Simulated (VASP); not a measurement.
Data:

```
C62N
1.0
    7.14656     0.00000     0.00000
    0.00000     7.14656     0.00000
    0.00000     0.00000     7.14656
C N
62 1
Direct
  0.50000   0.00000   0.00000
  0.62813   0.13170   0.12554
  0.75002   0.24400   0.99675
  0.87500   0.37751   0.12926
  0.74833   0.99392   0.24703
  0.88074   0.12098   0.37433
  0.00000   0.00000   0.00000
  0.12500   0.12500   0.12500
  0.25000   0.25000   0.00000
  0.37851   0.37737   0.12455
  0.49586   0.49987   0.99821
  0.62468   0.62312   0.12974
  0.75000   0.75000   0.00000
  0.87500   0.87500   0.12500
  0.25000   0.00000   0.25000
  0.37807   0.12378   0.38070
  0.49552   0.25338   0.24891
  0.74897   0.50188   0.25032
  0.87381   0.61801   0.36928
  0.50294   0.00034   0.50275
  0.63138   0.12756   0.61874
  0.74732   0.25130   0.49629
  0.88152   0.38124   0.62988
  0.75000   0.00000   0.75000
  0.87500   0.12500   0.87500
  0.00000   0.50000   0.00000
  0.12500   0.62500   0.12500
  0.25000   0.75000   0.00000
  0.37500   0.87500   0.12500
  0.00000   0.25000   0.25000
  0.12500   0.37500   0.37500
  0.25527   0.49687   0.24966
  0.37916   0.62804   0.37005
  0.50223   0.74396   0.24800
  0.62500   0.87500   0.37500
  0.00000   0.00000   0.50000
  0.12500   0.12500   0.62500
  0.24377   0.25058   0.50151
  0.37960   0.38119   0.61979
  0.62113   0.62605   0.62037
  0.75396   0.75500   0.49346
  0.87500   0.87500   0.62500
  0.25000   0.00000   0.75000
  0.37500   0.12500   0.87500
  0.50307   0.25484   0.74535
  0.62500   0.37500   0.87500
  0.74530   0.49349   0.74694
  0.87500   0.62500   0.87500
  0.00000   0.75000   0.25000
  0.12500   0.87500   0.37500
  0.00000   0.50000   0.50000
  0.12500   0.62500   0.62500
  0.25000   0.75000   0.50000
  0.37500   0.87500   0.62500
  0.00000   0.25000   0.75000
  0.12500   0.37500   0.87500
  0.25000   0.50000   0.75000
  0.37500   0.62500   0.87500
  0.50000   0.75000   0.75000
  0.62500   0.87500   0.87500
  0.00000   0.75000   0.75000
  0.12500   0.87500   0.87500
  0.49622   0.50223   0.49485
```
Cell charge -2.

The numbers are results of PBE GGA, VASP's PBE PAW potentials (set 64) (plane waves; VASP 6.6.1), not measurements. Numerical set-up: PREC = Normal, LREAL = Auto, ISYM = 0, NELECT = 255.0, EDIFF = 1E-5, 400 eV cut-off, 1×1×1 Γ-centred mesh, Gaussian smearing of 0.050 eV, potentials C N. Starting moments (MAGMOM): 63*0.0159. The cell's moment is fixed (NUPDOWN = 1).

The cell is charged, with a uniform compensating background. The supercell is sampled at Γ alone, which is coarse: total energies, pressure and levels can be off, energies of defects by several tenths of an eV.

The ions are relaxed. Give the cell that the relaxation ends in.

```
C62N
1.0
    7.14656     0.00000     0.00000
    0.00000     7.14656     0.00000
    0.00000     0.00000     7.14656
C N
62 1
Direct
  0.50156   0.99851   0.99775
  0.62231   0.12611   0.12545
  0.74957   0.25087   0.00031
  0.87434   0.37806   0.12540
  0.74960   0.00096   0.25014
  0.87439   0.12609   0.37731
  0.99983   0.00061   0.99997
  0.12476   0.12552   0.12492
  0.24938   0.25120   0.99814
  0.37756   0.37177   0.12631
  0.50123   0.49924   0.00084
  0.62864   0.62287   0.12622
  0.74928   0.75108   0.99806
  0.87483   0.87564   0.12486
  0.24929   0.99877   0.25049
  0.37749   0.12693   0.37113
  0.49002   0.23838   0.23779
  0.76208   0.51035   0.23773
  0.87350   0.62291   0.37107
  0.50124   0.00160   0.49852
  0.62868   0.12706   0.62208
  0.76212   0.23843   0.50954
  0.87349   0.37181   0.62214
  0.74935   0.99886   0.75041
  0.87484   0.12558   0.87505
  0.00195   0.49889   0.99774
  0.12650   0.62465   0.12544
  0.25081   0.74965   0.00032
  0.37571   0.87390   0.12542
  0.99946   0.25087   0.25017
  0.12513   0.37500   0.37431
  0.25266   0.49840   0.25154
  0.37595   0.62451   0.38013
  0.50210   0.74774   0.25146
  0.62541   0.87533   0.37427
  0.00202   0.99847   0.49828
  0.12658   0.12616   0.62410
  0.25271   0.25230   0.49770
  0.37604   0.38102   0.62360
  0.61943   0.62444   0.62357
  0.74823   0.74778   0.49759
  0.87430   0.87390   0.62399
  0.25080   0.00105   0.74899
  0.37578   0.12621   0.87312
  0.50211   0.25236   0.74691
  0.62538   0.37502   0.87458
  0.74814   0.49837   0.74688
  0.87426   0.62468   0.87308
  0.00162   0.75110   0.25049
  0.12576   0.87466   0.37453
  0.99895   0.49927   0.49855
  0.12393   0.62476   0.62405
  0.24901   0.75153   0.49916
  0.37570   0.87661   0.62406
  0.00164   0.25112   0.75048
  0.12576   0.37517   0.87397
  0.24899   0.49991   0.75076
  0.37570   0.62473   0.87583
  0.50059   0.75147   0.75070
  0.62525   0.87469   0.87394
  0.99945   0.74968   0.74891
  0.12509   0.87533   0.87464
  0.48722   0.51328   0.51235
```
Cell charge -2. The cell ends with 1.00 μB, on the first 30 sites 0.01 -0.01 0.01 -0.01 0.01 -0.01 0.00 0.00 0.01 0.00 0.01 0.00 0.01 0.00 0.01 0.00 0.16 0.16 0.00 0.01 0.00 0.17 0.00 0.01 0.00 0.01 0.00 0.00 0.00 0.01 μB.

How much energy does the relaxation gain?

The energy (σ→0) changes by -37.4 meV/atom, in 12 ionic steps.

The cell is a supercell with a defect, built from C (diamond): N_C-vac_C, charge -2. One spin-down electron is spread by the smearing over two nearly degenerate defect levels, so the three carbons next to the vacancy stay nearly equivalent, and a Jahn–Teller distortion that could lower the energy is suppressed. The start has atoms near the defect shifted off their lattice sites, and the energy gain includes undoing these shifts.
